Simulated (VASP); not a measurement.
# LaS (rocksalt type) (Fm-3m) in VASP: further runs

LaS (rocksalt type) is run at these levels: PBEsol; tasks: single point, relaxation of cell and atoms.

All numbers are computed with VASP 6.6.1; they aren't measurements. Logs are shortened: lines on timing, memory, paths and dates and some standing lists are left out, and cuts for length are marked.

## 1. The cell of the first run

Symmetry: Fm-3m, No. 225, cubic system. The conventional cell has a = 5.805 Å, b = 5.805 Å, c = 5.805 Å, α = 90.00°, β = 90.00°, γ = 90.00°. La (site symmetry m-3m) has 6 S at 2.90 Å within 3.8 Å. S (site symmetry m-3m) has 6 La at 2.90 Å within 3.8 Å.

## 2. Single point, PBEsol

The input, INCAR:

```
SYSTEM = LaS
PREC     = Accurate       ! precision mode
ENCUT    = 500            ! plane-wave cutoff, eV
EDIFF    = 1E-6           ! SCF threshold, eV
ISMEAR   = -1             ! smearing method
SIGMA    = 0.05           ! smearing width, eV
LREAL    = .FALSE.        ! projectors in reciprocal space
LASPH    = .TRUE.         ! aspherical terms in the spheres
NELM     = 200            ! most SCF steps
ALGO     = Normal         ! electronic algorithm
ISIF     = 2              ! what is computed and relaxed
LWAVE    = .FALSE.        ! write WAVECAR
LCHARG   = .TRUE.         ! write CHGCAR
GGA      = PS             ! functional
LELF     = .TRUE.         ! ELF
LVHAR    = .TRUE.       
NBANDS   = 16             ! bands
GGA_COMPAT= .FALSE.      
LMAXMIX  = 6              ! l up to which the mixer works
```

The input, KPOINTS:

```
Automatic mesh
0
G
  12 12 12
  0 0 0
```

The input, POSCAR:

```
LaS
1.0
    0.0000000000      2.9023193234      2.9023193234
    2.9023193234      0.0000000000      2.9023193234
    2.9023193234      2.9023193234      0.0000000000
La S
1 1
Direct
    0.0000000000      0.0000000000      0.0000000000
    0.5000000000      0.5000000000      0.5000000000
```

Potentials or basis: VASP PAW PBE potentials, release 64 (La, S).

Command:

```bash
$ cat potpaw_PBE.64/La/POTCAR potpaw_PBE.64/S/POTCAR > POTCAR
$ mpirun -np 1 vasp_std > vasp.out
```

OUTCAR:

```text
SYSTEM = LaS
   PREC = Accurate
   ENCUT = 500
   EDIFF = 1E-6
   ISMEAR = -1
   LREAL = .FALSE.
   LASPH = .TRUE.
   NELM = 200
   ISIF = 2
   GGA = PS

 ion  position               nearest neighbor table
   1  0.000  0.000  0.000-   2 2.90   2 2.90   2 2.90   2 2.90   2 2.90   2 2.90
   2  0.500  0.500  0.500-   1 2.90   1 2.90   1 2.90   1 2.90   1 2.90   1 2.90

  LATTYP: Found a face centered cubic cell.
 ALAT       =     5.8046386468

  Lattice vectors:

 A1 = (   0.0000000000,   2.9023193234,   2.9023193234)
 A2 = (   2.9023193234,   0.0000000000,   2.9023193234)
 A3 = (   2.9023193234,   2.9023193234,   0.0000000000)

Analysis of symmetry for initial positions (statically):
=====================================================================
 Subroutine PRICEL returns:
 Original cell was already a primitive cell.

 Routine SETGRP: Setting up the symmetry group for a
 face centered cubic supercell.

 Subroutine GETGRP returns: Found 48 space group operations
 (whereof 48 operations were pure point group operations)
 out of a pool of 48 trial point group operations.

The static configuration has the point symmetry O_h .

Analysis of symmetry for dynamics (positions and initial velocities):
=====================================================================
 Subroutine PRICEL returns:
 Original cell was already a primitive cell.

 Routine SETGRP: Setting up the symmetry group for a
 face centered cubic supercell.

 Subroutine GETGRP returns: Found 48 space group operations
 (whereof 48 operations were pure point group operations)
 out of a pool of 48 trial point group operations.

The dynamic configuration has the point symmetry O_h .

 Subroutine INISYM returns: Found 48 space group operations
 (whereof 48 operations are pure point group operations),
 and found     1 'primitive' translations

----------------------------------------------------------------------------------------

                                     Primitive cell

  volume of cell :      48.8951

  direct lattice vectors                    reciprocal lattice vectors
     0.000000000  2.902319323  2.902319323    -0.172276012  0.172276012  0.172276012
     2.902319323  0.000000000  2.902319323     0.172276012 -0.172276012  0.172276012
     2.902319323  2.902319323  0.000000000     0.172276012  0.172276012 -0.172276012

  length of vectors
     4.104499349  4.104499349  4.104499349     0.298390807  0.298390807  0.298390807

  position of ions in fractional coordinates (direct lattice)
     0.000000000  0.000000000  0.000000000
     0.500000000  0.500000000  0.500000000

  ion indices of the primitive-cell ions
   primitive index   ion index
                 1           1
                 2           2

----------------------------------------------------------------------------------------

 KPOINTS: Automatic mesh

Automatic generation of k-mesh.
 Grid dimensions read from file:
 generate k-points for:   12   12   12

 Generating k-lattice:

  Cartesian coordinates                     Fractional coordinates (reciprocal lattice)
    -0.014356334  0.014356334  0.014356334     0.083333333  0.000000000  0.000000000
     0.014356334 -0.014356334  0.014356334     0.000000000  0.083333333  0.000000000
     0.014356334  0.014356334 -0.014356334     0.000000000  0.000000000  0.083333333

  Length of vectors
     0.024865901  0.024865901  0.024865901

  Shift w.r.t. Gamma in fractional coordinates (k-lattice)
     0.000000000  0.000000000  0.000000000

 Subroutine IBZKPT returns following result:
 ===========================================

 Found     72 irreducible k-points:

 Following reciprocal coordinates:
            Coordinates               Weight
  0.000000  0.000000  0.000000      1.000000
  0.083333  0.000000  0.000000      8.000000
  0.166667  0.000000  0.000000      8.000000
  0.250000  0.000000  0.000000      8.000000
  0.333333  0.000000  0.000000      8.000000
  0.416667  0.000000  0.000000      8.000000
[... 16 lines left out ...]
  0.500000  0.166667  0.000000     24.000000
 -0.416667  0.166667  0.000000     24.000000
 [... further k-points ...]
   k-points           NKPTS =     72   k-points in BZ     NKDIM =     72   number of bands    NBANDS=     16
   number of dos      NEDOS =    301   number of ions     NIONS =      2
   total plane-waves  NPLWV =  27000
   dimension x,y,z NGX =    30 NGY =   30 NGZ =   30
   dimension x,y,z NGXF=    60 NGYF=   60 NGZF=   60
   ions per type =               1   1
   NGX,Y,Z   is equivalent  to a cutoff of  12.15, 12.15, 12.15 a.u.
   NGXF,Y,Z  is equivalent  to a cutoff of  24.30, 24.30, 24.30 a.u.
 SYSTEM =  LaS
   PREC   = accura    normal or accurate (medium, high low for compatibility)
   ISTART =      0    job   : 0-new  1-cont  2-samecut
   ICHARG =      2    charge: 1-file 2-atom 10-const
   ISPIN  =      1    spin polarized calculation?
   LNONCOLLINEAR =      F non collinear calculations
   LSORBIT =      F    spin-orbit coupling
   LASPH  =      T    aspherical Exc in radial PAW
   ENCUT  =  500.0 eV  36.75 Ry    6.06 a.u.   7.48  7.48  7.48*2*pi/ulx,y,z
   NELM   =    200;   NELMIN=  2; NELMDL= -5     # of ELM steps
   EDIFF  = 0.1E-05   stopping-criterion for ELM
   LREAL  =      F    real-space projection
[... 7 lines left out ...]
   TEBEG  =    0.0;   TEEND  =   0.0 temperature during run
   PSTRESS=    0.0 pullay stress
   NELECT =      17.0000    total number of electrons
   NUPDOWN=      -1.0000    fix difference up-down
   EMIN   =  10.00;   EMAX   =-10.00  energy-range for DOS
   EFERMI =   0.00;   METHOD = LEGACY
   ISMEAR =    -1;   SIGMA  =   0.05  broadening in eV -4-tet -1-fermi 0-gaus
   EFERMI_NEDOS =   21; number of points for ismear=-14 and -15
   IALGO  =     38    algorithm
   IMIX   =      4    mixing-type and parameters
     AMIX     =   0.40;   BMIX     =  1.00
     AMIX_MAG =   1.60;   BMIX_MAG =  1.00
  volume/ion in A,a.u.               =      24.45       164.98
  Fermi-wavevector in a.u.,A,eV,Ry     =   1.151161  2.175378 18.030045  1.325171
  Thomas-Fermi vector in A             =   2.287820
   LORBIT       =      0    0 simple, 1 ext, 2 COOP (PROOUT), +10 PAW based schemes
   GGA     = PS    functional components
   LHFCALC =     F    Hartree Fock is set to
   AEXX    =    0.0000 exact exchange contribution
   IVDW    =     0    specifies the selected vdW correction
   LEPSILON=     F    determine dielectric tensor
   LRPA    =     F    only Hartree local field effects (RPA)
 non-spin polarized calculation
  energy-cutoff  :      500.00
  volume of cell :       48.90
 maximum number of plane-waves:      1258
 NGX is ok and might be reduce to    30
   NGX = 15   NGY = 15   NGZ = 15

 number of electron      16.9999999 magnetization

 Free energy of the ion-electron system (eV)
  ---------------------------------------------------
  ext. energy  EPLUGINS =         0.00000000
  ---------------------------------------------------
  free energy    TOTEN  =       -14.20630736 eV

  energy without entropy =      -14.19842319  energy(sigma->0) =      -14.20236527

 E-fermi :   9.0131     XC(G=0): -10.3547

 val. band max:        8.9731020513   @ k =  -0.1667   0.2500   0.0833
 cond. band min:       9.0181682023   @ k =  -0.3333   0.4167   0.1667
 fundamental gap:      0.0450661510
 Fermi energy:         9.0131149743

 k-point     1 :       0.0000    0.0000    0.0000
  band No.  band energies     occupation
      1     -23.9089      2.00000
      2      -7.4129      2.00000
      3      -7.4129      2.00000
      4      -7.4129      2.00000
      5      -4.8748      2.00000
      6       5.7960      2.00000
[... 8 lines left out ...]
     15      10.6645      0.00000
     16      11.2954      0.00000

 k-point     2 :       0.0833    0.0000    0.0000
  band No.  band energies     occupation
      1     -23.9030      2.00000
      2      -7.5503      2.00000
      3      -7.4172      2.00000
      4      -7.4172      2.00000
      5      -4.7204      2.00000
      6       5.5409      2.00000
[... 8 lines left out ...]
     15      10.9577      0.00000
     16      11.2977      0.00000

 k-point     3 :       0.1667    0.0000    0.0000
  band No.  band energies     occupation
      1     -23.8870      2.00000
      2      -7.8673      2.00000
      3      -7.4289      2.00000
      4      -7.4289      2.00000
      5      -4.3552      2.00000
      6       4.9508      2.00000
[... 8 lines left out ...]
     15      11.2997      0.00000
     16      11.3807      0.00000

 k-point     4 :       0.2500    0.0000    0.0000
  band No.  band energies     occupation
      1     -23.8649      2.00000
      2      -8.2190      2.00000
      3      -7.4447      2.00000
      4      -7.4447      2.00000
      5      -3.9325      2.00000
      6       4.2893      2.00000
[... 8 lines left out ...]
     15      11.3040      0.00000
     16      11.5108      0.00000

 k-point     5 :       0.3333    0.0000    0.0000
  band No.  band energies     occupation
      1     -23.8427      2.00000
      2      -8.5162      2.00000
      3      -7.4603      2.00000
      4      -7.4603      2.00000
      5      -3.5569      2.00000
      6       3.7190      2.00000
[... 8 lines left out ...]
     15      11.3083      0.00000
     16      11.7638      0.00000

 k-point     6 :       0.4167    0.0000    0.0000
  band No.  band energies     occupation
      1     -23.8263      2.00000
      2      -8.7107      2.00000
      3      -7.4716      2.00000
      4      -7.4716      2.00000
      5      -3.2988      2.00000
      6       3.3362      2.00000
[... 8 lines left out ...]
     15      11.3115      0.00000
     16      11.9232      0.00000
[... 267 lines left out ...]
 k-point    21 :       0.3333    0.1667    0.0000
  band No.  band energies     occupation
      1     -23.8435      2.00000
      2      -8.2810      2.00000
      3      -7.5457      2.00000
      4      -7.5374      2.00000
      5      -3.9231      2.00000
      6       3.9539      2.00000
[... 8 lines left out ...]
     15      11.2950      0.00000
     16      11.5136      0.00000

 k-point    22 :       0.4167    0.1667    0.0000
  band No.  band energies     occupation
      1     -23.8253      2.00000
      2      -8.4802      2.00000
      3      -7.5774      2.00000
      4      -7.5512      2.00000
      5      -3.7250      2.00000
      6       3.8549      2.00000
[... 8 lines left out ...]
     15      11.2765      0.00000
     16      11.5842      0.00000

 k-point    23 :       0.5000    0.1667    0.0000
  band No.  band energies     occupation
      1     -23.8138      2.00000
      2      -8.5995      2.00000
      3      -7.6234      2.00000
      4      -7.5390      2.00000
      5      -3.5798      2.00000
      6       3.7266      2.00000
[... 8 lines left out ...]
     15      11.2649      0.00000
     16      11.6648      0.00000

 k-point    24 :      -0.4167    0.1667    0.0000
  band No.  band energies     occupation
      1     -23.8123      2.00000
      2      -8.6216      2.00000
      3      -7.6596      2.00000
      4      -7.5121      2.00000
      5      -3.5136      2.00000
      6       3.5993      2.00000
[... 8 lines left out ...]
     15      11.2587      0.00000
     16      11.8220      0.00000

 [... further k-points ...]

------------------------ aborting loop because EDIFF is reached ----------------------------------------

  FORCE on cell =-STRESS in cart. coord.  units (eV):
  Direction    XX          YY          ZZ          XY          YZ          ZX
  --------------------------------------------------------------------------------------
  -------------------------------------------------------------------------------------
  Total       -0.0226622     -0.0226622     -0.0226622      0.0000000     -0.0000000     -0.0000000
  in kB       -0.7425872     -0.7425872     -0.7425872      0.0000000     -0.0000000     -0.0000000
  external PRESSURE =      -0.7425872 kB  Pullay stress =       0.0000000 kB

 VOLUME and BASIS-vectors are now :
 -----------------------------------------------------------------------------
  energy-cutoff  :      500.00
  volume of cell :       48.90
      direct lattice vectors                 reciprocal lattice vectors
     0.000000000  2.902319323  2.902319323    -0.172276012  0.172276012  0.172276012
     2.902319323  0.000000000  2.902319323     0.172276012 -0.172276012  0.172276012
     2.902319323  2.902319323  0.000000000     0.172276012  0.172276012 -0.172276012

 POSITION                                       TOTAL-FORCE (eV/Angst)
 -----------------------------------------------------------------------------------
      0.00000      0.00000      0.00000         0.000000     -0.000000      0.000000
      2.90232      2.90232      2.90232        -0.000000      0.000000     -0.000000
 -----------------------------------------------------------------------------------
    total drift:                               -0.000000      0.000000      0.000000

  FREE ENERGIE OF THE ION-ELECTRON SYSTEM (eV)
  ---------------------------------------------------
  free  energy   TOTEN  =       -14.2063073598 eV

  energy  without entropy=      -14.1984231865  energy(sigma->0) =      -14.20236527
```

Run time: 2 min. Hardware: 1 thread of Intel Xeon 8259CL, shared host; peak memory 0.22 GiB.

Results:

```
Free energy            : -14.2063 eV
Pressure               : -0.1 GPa
Band gap on the k mesh : zero (an odd number of electrons rules out a gap without spin polarisation)
```

Levels at points of the mesh, in eV from the Fermi level:
| k point | band 5 | band 6 | band 7 | band 8 | band 9 | band 10 | band 11 | band 12 |
| --- | --- | --- | --- | --- | --- | --- | --- | --- |
| (0.00, 0.00, 0.00) | -13.89 | -3.22 | -3.22 | -3.22 | 0.17 | 0.17 | 0.17 | 1.19 |
| (0.50, 0.00, 0.00) | -12.22 | -5.81 | -4.78 | -4.78 | 1.24 | 1.68 | 1.68 | 2.07 |
| (0.50, 0.50, 0.00) | -13.79 | -3.58 | -3.24 | -3.24 | -1.96 | 1.89 | 1.90 | 2.04 |

Caveat: the PAW data sets were made with another functional, which shifts forces and pressure a little; spin-orbit coupling is left out, which moves the levels of the heavy elements; an odd number of electrons without spin polarisation forces a metal; a magnetic or distorted state may lie lower.

(Part 1 of 2 ends here.)

The gap in the log of VASP goes by the Fermi energy; the results here count the filled bands.